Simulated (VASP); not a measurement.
Calculation: LDA (Ceperley-Alder, Perdew-Zunger), VASP's LDA PAW potentials (set 64) (plane waves; VASP).

A VASP calculation is set up with these files.

**KPOINTS**
```
K-points
0
G
  16 16 16
0 0 0
```

### INCAR
```
SYSTEM=Cu
PREC=Accurate; ENCUT=400; LREAL=.FALSE.
LASPH=.TRUE.
EDIFF=1E-8; NELM=100; ALGO=Normal
LMAXMIX=4
ISMEAR=1; SIGMA=0.1
IBRION=1; NSW=30; ISIF=2
EDIFFG=-0.001
LWAVE=.FALSE.; LCHARG=.FALSE.
```

File POSCAR:
```
Cu
1
    0.0000000000     1.7480218813     1.7480218813
    1.7480218813     0.0000000000     1.7480218813
    1.7480218813     1.7480218813     0.0000000000
Cu
1
Direct
  0.0000000000   0.0000000000   0.0000000000
```

POTCAR, in this order: Cu (LDA.64 set). Program: vasp_std.

Output

### OUTCAR
```
 ion  position               nearest neighbor table
   1  0.000  0.000  0.000-
  LATTYP: Found a face centered cubic cell.
 ALAT       =     3.4960437626
 Subroutine PRICEL returns:
 Original cell was already a primitive cell.
 Subroutine GETGRP returns: Found 48 space group operations
The static configuration has the point symmetry O_h .
The dynamic configuration has the point symmetry O_h .
 Subroutine INISYM returns: Found 48 space group operations
 Subroutine IBZKPT returns following result:
 Found    145 irreducible k-points:

 Following reciprocal coordinates:
            Coordinates               Weight
  0.000000  0.000000  0.000000      1.000000
  0.062500  0.000000  0.000000      8.000000
  0.125000  0.000000  0.000000      8.000000
  0.187500  0.000000  0.000000      8.000000
  0.250000  0.000000  0.000000      8.000000
  0.312500  0.000000  0.000000      8.000000
  0.375000  0.000000  0.000000      8.000000
  0.437500  0.000000  0.000000      8.000000
  0.500000  0.000000  0.000000      4.000000
  0.062500  0.062500  0.000000      6.000000
...
```

### OSZICAR
```
       N       E                     dE             d eps       ncg     rms          rms(c)
DAV:   1     0.279172613255E+02    0.27917E+02   -0.49074E+03  2779   0.177E+03
DAV:   2    -0.544022187000E+01   -0.33357E+02   -0.31715E+02  2619   0.178E+02
DAV:   3    -0.572389682369E+01   -0.28367E+00   -0.28255E+00  3112   0.239E+01
DAV:   4    -0.572580380739E+01   -0.19070E-02   -0.19069E-02  3237   0.174E+00
DAV:   5    -0.572582654369E+01   -0.22736E-04   -0.22736E-04  3095   0.151E-01    0.805E+00
DAV:   6    -0.506377978038E+01    0.66205E+00   -0.16938E+01  2740   0.998E+01    0.360E+00
DAV:   7    -0.472472219564E+01    0.33906E+00   -0.24634E+00  2788   0.378E+01    0.652E-01
DAV:   8    -0.470789352096E+01    0.16829E-01   -0.61873E-03  3449   0.119E+00    0.284E-01
DAV:   9    -0.470631419159E+01    0.15793E-02   -0.81651E-03  2922   0.194E+00    0.153E-02
DAV:  10    -0.470632627445E+01   -0.12083E-04   -0.21571E-05  3123   0.802E-02    0.524E-03
DAV:  11    -0.470632798730E+01   -0.17129E-05   -0.76612E-07  2925   0.188E-02    0.429E-04
DAV:  12    -0.470632798758E+01   -0.27580E-09   -0.58009E-09  2232   0.154E-03
   1 F= -.47063280E+01 E0= -.47063532E+01  d E =-.470633E+01
```

File OUTCAR:
```
------------------------ aborting loop because EDIFF is reached ----------------------------------------
  FORCE on cell =-STRESS in cart. coord.  units (eV):
  Direction    XX          YY          ZZ          XY          YZ          ZX
  --------------------------------------------------------------------------------------
  Total        0.2645934      0.2645934      0.2645934     -0.0000000     -0.0000000      0.0000000
  in kB       39.6843289     39.6843289     39.6843289     -0.0000000     -0.0000000      0.0000000
  external PRESSURE =      39.6843289 kB  Pullay stress =       0.0000000 kB
  volume of cell :       10.68
      direct lattice vectors                 reciprocal lattice vectors
     0.000000000  1.748021881  1.748021881    -0.286037609  0.286037609  0.286037609
     1.748021881  0.000000000  1.748021881     0.286037609 -0.286037609  0.286037609
     1.748021881  1.748021881  0.000000000     0.286037609  0.286037609 -0.286037609
 POSITION                                       TOTAL-FORCE (eV/Angst)
 -----------------------------------------------------------------------------------
      0.00000      0.00000      0.00000         0.000000      0.000000     -0.000000
 -----------------------------------------------------------------------------------
    total drift:                                0.000000      0.000000      0.000000
  FREE ENERGIE OF THE ION-ELECTRON SYSTEM (eV)
  ---------------------------------------------------
  free  energy   TOTEN  =        -4.7063279876 eV

  energy  without entropy=       -4.7064037346  energy(sigma->0) =       -4.70635324

 reached required accuracy - stopping structural energy minimisation
```
(Selected blocks of OUTCAR.)

The compound is Cu in the fcc structure. This cell is one point of a volume scan, at 0.98 of the reference volume. The start is the result of an earlier pass.
